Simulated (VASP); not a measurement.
# Al (an interface model) in VASP: single point with PBE

Aim: the single point of Al (an interface model) with PBE.

All numbers are computed with VASP 6.6.1; they aren't measurements. Logs are shortened: lines on timing, memory, paths and dates and some standing lists are left out, and cuts for length are marked.

## Step 1: The cell of the first run

The cell holds layers of an interface, 10 atoms: a = 2.857 Å, b = 6.999 Å, c = 8.824 Å, α = 90.00°, β = 90.00°, γ = 90.00°.

## Step 2: Single point, PBE

The input, INCAR:

```
SYSTEM = Al
ALGO = Normal
EDIFF = 1E-6
ENCUT = 400
GGA = PE
GGA_COMPAT = .FALSE.
ISIF = 2
ISMEAR = 1
LASPH = .TRUE.
LCHARG = .TRUE.
LELF = .TRUE.
LREAL = .FALSE.
LVHAR = .TRUE.
LWAVE = .FALSE.
NBANDS = 26
NELM = 120
PREC = Accurate
SIGMA = 0.1
```

The input, KPOINTS:

```
k-points
0
G
  12 6 6
  0 0 0
```

The input, POSCAR:

```
Al
1.0
    2.8572956448      0.0000000000      0.0000000000
    0.0000000000      6.9989162298      0.0000000000
    0.0000000000      0.0000000000      8.8242821729
Al
10
Direct
    0.0000000000     -0.0686913107      0.0397368687
    0.5000000000      0.5901205568      0.0397095277
    0.0000000000      0.3239035294      0.2163560199
    0.5000000000      0.0000000000      0.2897299396
    0.0000000000      0.6760964706      0.3631038594
    0.5000000000      0.4098794432      0.5397503515
    0.0000000000      0.0686913107      0.5397230105
    0.0000000000      0.6761209926      0.7163244760
    0.5000000000      0.0000000000      0.7897299396
    0.0000000000      0.3238790074      0.8631354032
```

Potentials or basis: VASP PAW PBE potentials, release 64 (Al).

On the command line:

```sh
$ cat potpaw_PBE.64/Al/POTCAR > POTCAR
$ mpirun -np 1 vasp_std > vasp.out
```

OUTCAR:

```text
SYSTEM = Al
   EDIFF = 1E-6
   ENCUT = 400
   GGA = PE
   ISIF = 2
   ISMEAR = 1
   LASPH = .TRUE.
   LREAL = .FALSE.
   NELM = 120
   PREC = Accurate

 ion  position               nearest neighbor table
   1  0.000  0.931  0.040-   4 2.67   4 2.67   9 2.67   9 2.67   2 2.78   2 2.78  10 3.16   3 3.16

   2  0.500  0.590  0.040-   1 2.78   1 2.78  10 2.82  10 2.82   3 2.82   3 2.82   8 3.25   8 3.25
                             5 3.25   5 3.25
   3  0.000  0.324  0.216-   4 2.76   4 2.76   5 2.78   2 2.82   2 2.82  10 3.12   1 3.16   6 3.25
                             6 3.25
   4  0.500  0.000  0.290-   7 2.67   7 2.67   1 2.67   1 2.67   3 2.76   3 2.76   5 2.76   5 2.76

   5  0.000  0.676  0.363-   4 2.76   4 2.76   3 2.78   6 2.82   6 2.82   8 3.12   7 3.16   2 3.25
                             2 3.25
   6  0.500  0.410  0.540-   7 2.78   7 2.78   8 2.82   8 2.82   5 2.82   5 2.82  10 3.25  10 3.25
                             3 3.25   3 3.25
   7  0.000  0.069  0.540-   4 2.67   4 2.67   9 2.67   9 2.67   6 2.78   6 2.78   8 3.16   5 3.16

   8  0.000  0.676  0.716-   9 2.76   9 2.76  10 2.78   6 2.82   6 2.82   5 3.12   7 3.16   2 3.25
                             2 3.25
   9  0.500  0.000  0.790-   1 2.67   1 2.67   7 2.67   7 2.67  10 2.76  10 2.76   8 2.76   8 2.76

  10  0.000  0.324  0.863-   9 2.76   9 2.76   8 2.78   2 2.82   2 2.82   3 3.12   1 3.16   6 3.25
                             6 3.25

  LATTYP: Found a simple orthorhombic cell.
 ALAT       =     2.8572956448
 B/A-ratio  =     2.4494896923
 C/A-ratio  =     3.0883336098

  Lattice vectors:

 A1 = (   2.8572956448,   0.0000000000,   0.0000000000)
 A2 = (   0.0000000000,   6.9989162298,   0.0000000000)
 A3 = (   0.0000000000,   0.0000000000,   8.8242821729)

Analysis of symmetry for initial positions (statically):
=====================================================================
 Subroutine PRICEL returns:
 Original cell was already a primitive cell.

 Routine SETGRP: Setting up the symmetry group for a
 simple orthorhombic supercell.

 Subroutine GETGRP returns: Found  4 space group operations
 (whereof  2 operations were pure point group operations)
 out of a pool of  8 trial point group operations.

The static configuration has the point symmetry C_1h.
 The point group associated with its full space group is C_2h.

Analysis of symmetry for dynamics (positions and initial velocities):
=====================================================================
 Subroutine PRICEL returns:
 Original cell was already a primitive cell.

 Routine SETGRP: Setting up the symmetry group for a
 simple orthorhombic supercell.

 Subroutine GETGRP returns: Found  4 space group operations
 (whereof  2 operations were pure point group operations)
 out of a pool of  8 trial point group operations.

The dynamic configuration has the point symmetry C_1h.
 The point group associated with its full space group is C_2h.

 Subroutine INISYM returns: Found  4 space group operations
 (whereof  2 operations are pure point group operations),
 and found     1 'primitive' translations

----------------------------------------------------------------------------------------

                                     Primitive cell

  volume of cell :     176.4678

  direct lattice vectors                    reciprocal lattice vectors
     2.857295645  0.000000000  0.000000000     0.349981285  0.000000000  0.000000000
     0.000000000  6.998916230  0.000000000     0.000000000  0.142879264  0.000000000
     0.000000000  0.000000000  8.824282173     0.000000000  0.000000000  0.113323665

  length of vectors
     2.857295645  6.998916230  8.824282173     0.349981285  0.142879264  0.113323665

  position of ions in fractional coordinates (direct lattice)
     0.000000000  0.931308689  0.039736869
     0.500000000  0.590120557  0.039709528
     0.000000000  0.323903529  0.216356020
     0.500000000  0.000000000  0.289729940
     0.000000000  0.676096471  0.363103859
     0.500000000  0.409879443  0.539750351
     0.000000000  0.068691311  0.539723010
     0.000000000  0.676120993  0.716324476
     0.500000000  0.000000000  0.789729940
     0.000000000  0.323879007  0.863135403

  ion indices of the primitive-cell ions
   primitive index   ion index
                 1           1
                 2           2
                 3           3
                 4           4
                 5           5
                 6           6
                 7           7
                 8           8
                 9           9
                10          10

----------------------------------------------------------------------------------------

 KPOINTS: k-points

Automatic generation of k-mesh.
 Grid dimensions read from file:
 generate k-points for:   12    6    6

 Generating k-lattice:

  Cartesian coordinates                     Fractional coordinates (reciprocal lattice)
     0.029165107  0.000000000  0.000000000     0.083333333  0.000000000  0.000000000
     0.000000000  0.023813211  0.000000000     0.000000000  0.166666667  0.000000000
     0.000000000  0.000000000  0.018887278     0.000000000  0.000000000  0.166666667

  Length of vectors
     0.029165107  0.023813211  0.018887278

  Shift w.r.t. Gamma in fractional coordinates (k-lattice)
     0.000000000  0.000000000  0.000000000

 Subroutine IBZKPT returns following result:
 ===========================================

 Found    140 irreducible k-points:

 Following reciprocal coordinates:
            Coordinates               Weight
  0.000000  0.000000  0.000000      1.000000
  0.083333  0.000000  0.000000      2.000000
  0.166667  0.000000  0.000000      2.000000
  0.250000  0.000000  0.000000      2.000000
  0.333333  0.000000  0.000000      2.000000
  0.416667  0.000000  0.000000      2.000000
[... 16 lines left out ...]
  0.083333  0.500000  0.000000      2.000000
  0.166667  0.500000  0.000000      2.000000
 [... further k-points ...]
   k-points           NKPTS =    140   k-points in BZ     NKDIM =    140   number of bands    NBANDS=     26
   number of dos      NEDOS =    301   number of ions     NIONS =     10
   total plane-waves  NPLWV =  57600
   dimension x,y,z NGX =    20 NGY =   48 NGZ =   60
   dimension x,y,z NGXF=    40 NGYF=   96 NGZF=  120
   ions per type =              10
   NGX,Y,Z   is equivalent  to a cutoff of  11.64, 11.40, 11.30 a.u.
   NGXF,Y,Z  is equivalent  to a cutoff of  23.27, 22.80, 22.61 a.u.
 SYSTEM =  Al
   PREC   = accura    normal or accurate (medium, high low for compatibility)
   ISTART =      0    job   : 0-new  1-cont  2-samecut
   ICHARG =      2    charge: 1-file 2-atom 10-const
   ISPIN  =      1    spin polarized calculation?
   LNONCOLLINEAR =      F non collinear calculations
   LSORBIT =      F    spin-orbit coupling
   LASPH  =      T    aspherical Exc in radial PAW
   ENCUT  =  400.0 eV  29.40 Ry    5.42 a.u.   4.66 11.41 14.39*2*pi/ulx,y,z
   NELM   =    120;   NELMIN=  2; NELMDL= -5     # of ELM steps
   EDIFF  = 0.1E-05   stopping-criterion for ELM
   LREAL  =      F    real-space projection
[... 7 lines left out ...]
   TEBEG  =    0.0;   TEEND  =   0.0 temperature during run
   PSTRESS=    0.0 pullay stress
   NELECT =      30.0000    total number of electrons
   NUPDOWN=      -1.0000    fix difference up-down
   EMIN   =  10.00;   EMAX   =-10.00  energy-range for DOS
   EFERMI =   0.00;   METHOD = LEGACY
   ISMEAR =     1;   SIGMA  =   0.10  broadening in eV -4-tet -1-fermi 0-gaus
   EFERMI_NEDOS =   21; number of points for ismear=-14 and -15
   IALGO  =     38    algorithm
   IMIX   =      4    mixing-type and parameters
     AMIX     =   0.40;   BMIX     =  1.00
     AMIX_MAG =   1.60;   BMIX_MAG =  1.00
  volume/ion in A,a.u.               =      17.65       119.09
  Fermi-wavevector in a.u.,A,eV,Ry     =   0.906902  1.713795 11.190389  0.822470
  Thomas-Fermi vector in A             =   2.030645
   LORBIT       =      0    0 simple, 1 ext, 2 COOP (PROOUT), +10 PAW based schemes
   GGA     = PE    functional components
   LHFCALC =     F    Hartree Fock is set to
   AEXX    =    0.0000 exact exchange contribution
   IVDW    =     0    specifies the selected vdW correction
   LEPSILON=     F    determine dielectric tensor
   LRPA    =     F    only Hartree local field effects (RPA)
 non-spin polarized calculation
 Methfessel and Paxton  Order N= 1 SIGMA  =   0.10
  energy-cutoff  :      400.00
  volume of cell :      176.47
 maximum number of plane-waves:      3235
   NGX =  9   NGY = 23   NGZ = 29

 number of electron      30.0000000 magnetization

 Free energy of the ion-electron system (eV)
  ---------------------------------------------------
  ext. energy  EPLUGINS =         0.00000000
  ---------------------------------------------------
  free energy    TOTEN  =       -36.26772378 eV

  energy without entropy =      -36.26839592  energy(sigma->0) =      -36.26794783

 E-fermi :   7.1743     XC(G=0):  -9.9152

 val. band max:        7.1689059213   @ k =   0.2500   0.5000   0.5000
 cond. band min:       7.1791783562   @ k =   0.4167   0.5000   0.1667
 fundamental gap:      0.0102724349
 Fermi energy:         7.1742784037

 k-point     1 :       0.0000    0.0000    0.0000
  band No.  band energies     occupation
      1      -3.4810      2.00000
      2      -1.7645      2.00000
      3      -1.5006      2.00000
      4      -0.8194      2.00000
      5      -0.0847      2.00000
      6       1.1038      2.00000
[... 18 lines left out ...]
     25      14.0603      0.00000
     26      14.6313      0.00000

 k-point     2 :       0.0833    0.0000    0.0000
  band No.  band energies     occupation
      1      -3.3553      2.00000
      2      -1.6403      2.00000
      3      -1.3764      2.00000
      4      -0.6959      2.00000
      5       0.0381      2.00000
      6       1.2254      2.00000
[... 18 lines left out ...]
     25      13.0902      0.00000
[... 608 lines left out ...]
     25      13.3291      0.00000
     26      13.4894      0.00000

 k-point    24 :       0.1667    0.5000    0.0000
  band No.  band energies     occupation
      1      -2.4239      2.00000
      2      -2.0282      2.00000
      3      -0.8476      2.00000
      4      -0.2494      2.00000
      5      -0.2381      2.00000
      6      -0.0654      2.00000
[... 18 lines left out ...]
     25      11.7200      0.00000
     26      11.7709      0.00000

 [... further k-points ...]

------------------------ aborting loop because EDIFF is reached ----------------------------------------

  FORCE on cell =-STRESS in cart. coord.  units (eV):
  Direction    XX          YY          ZZ          XY          YZ          ZX
  --------------------------------------------------------------------------------------
  -------------------------------------------------------------------------------------
  Total        1.0035864      0.6198328     -0.0186710      0.0000000      0.0030272      0.0000000
  in kB        9.1117118      5.6275556     -0.1695165      0.0000000      0.0274842      0.0000000
  external PRESSURE =       4.8565836 kB  Pullay stress =       0.0000000 kB

 VOLUME and BASIS-vectors are now :
 -----------------------------------------------------------------------------
  energy-cutoff  :      400.00
  volume of cell :      176.47
      direct lattice vectors                 reciprocal lattice vectors
     2.857295645  0.000000000  0.000000000     0.349981285  0.000000000  0.000000000
     0.000000000  6.998916230  0.000000000     0.000000000  0.142879264  0.000000000
     0.000000000  0.000000000  8.824282173     0.000000000  0.000000000  0.113323665

 POSITION                                       TOTAL-FORCE (eV/Angst)
 -----------------------------------------------------------------------------------
      0.00000      6.51815      0.35065         0.000000     -0.000324     -0.000357
      1.42865      4.13020      0.35041         0.000000      0.000212      0.000276
      0.00000      2.26697      1.90919         0.000000      0.002858     -0.002956
      1.42865      0.00000      2.55666         0.000000      0.000000      0.000000
      0.00000      4.73194      3.20413         0.000000     -0.002858      0.002956
      1.42865      2.86871      4.76291         0.000000     -0.000212     -0.000276
      0.00000      0.48076      4.76267         0.000000      0.000324      0.000357
      0.00000      4.73211      6.32105         0.000000     -0.003577     -0.002368
      1.42865      0.00000      6.96880         0.000000      0.000000      0.000000
      0.00000      2.26680      7.61655         0.000000      0.003577      0.002368
 -----------------------------------------------------------------------------------
    total drift:                               -0.000000      0.000000      0.000085

  FREE ENERGIE OF THE ION-ELECTRON SYSTEM (eV)
  ---------------------------------------------------
  free  energy   TOTEN  =       -36.2677237821 eV

  energy  without entropy=      -36.2683959211  energy(sigma->0) =      -36.26794783
```

Run time: 11 min. Hardware: 1 thread of Oxide Virtual Turin-like, shared host; peak memory 0.38 GiB.

Results:

| Quantity | Value |
| --- | --- |
| Free energy | -36.2677 eV |
| Pressure | 0.5 GPa |
| Largest force | 0.004 eV/Å |
| Band gap on the k mesh | zero (bands 15 and 16 overlap by 3.53 eV) |

Forces in eV/Å, atoms in the order of the input:
```
Al   0.000  0.000  0.000
Al   0.000  0.000  0.000
Al   0.000  0.003 -0.003
Al   0.000  0.000  0.000
Al   0.000 -0.003  0.003
Al   0.000  0.000  0.000
Al   0.000  0.000  0.000
Al   0.000 -0.004 -0.002
Al   0.000  0.000  0.000
Al   0.000  0.004  0.002
```
